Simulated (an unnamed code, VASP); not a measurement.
# Ca3Pt2 in VASP and in the unnamed code

```xyz
5
Lattice="5.3602 0.0000 0.0000 0.0000 5.3602 0.0000 0.0000 0.0000 5.3602" Properties=species:S:1:pos:R:3 pbc="T T T"
Ca    2.6801    0.0000    0.0000
Ca    0.0000    2.6801    0.0000
Ca    0.0000    0.0000    2.6801
Pt    0.0000    0.0000    0.0000
Pt    2.6801    2.6801    2.6801
```

Alike in both runs: functional PBE; k mesh 4 × 4 × 4; occupations gaussian, width 0.1 eV; no spin polarisation.

The unnamed code relaxed the structure, and its values are those at the end. VASP's run is a single point on that final structure, the one shown.

|  | VASP | unnamed code |
| --- | --- | --- |
| version | VASP 6.6.1 | unnamed code |
| potentials or method | VASP PAW PBE potentials, release 64 (Ca_sv, Pt), cutoff 520 eV | scalar-relativistic, plane waves, PAW |
| valence electrons in the cell | 50 | 66 |

|  | VASP | unnamed code | unnamed code less VASP |
| --- | --- | --- | --- |
| gap on the k mesh at the Fermi level (eV) | none | none | - |
| pressure (GPa) | 0.1 | 0.0 | -0.07 |

A gap of «none» marks a metal or a gap that the smearing closes. VASP's potentials hold 50 valence electrons a cell and the unnamed code's 66, so a difference there can come from the potentials and not from the codes.

Neither program's run includes spin-orbit coupling.

Cost of the runs:

|  | VASP | unnamed code |
| --- | --- | --- |
| wall time | not given | 27 s |
| run on | 1 core | 1 thread |
| processor | Intel Xeon 6975P-C (Granite Rapids) | AMD EPYC 7R43 (Zen 3) |
| launch command | `mpirun -np 1 vasp_std > vasp.out` | `dft run input.yaml --threads 1 --pin off --max-ram 2048MiB --backend cpu --events-out ev --progress --plain --runs-dir out` |

Each run was timed once on a shared host, so it is rough. The unnamed code's time covers its whole relaxation, of 9 steps. The unnamed code was a development build. These times show the scale of the cost.
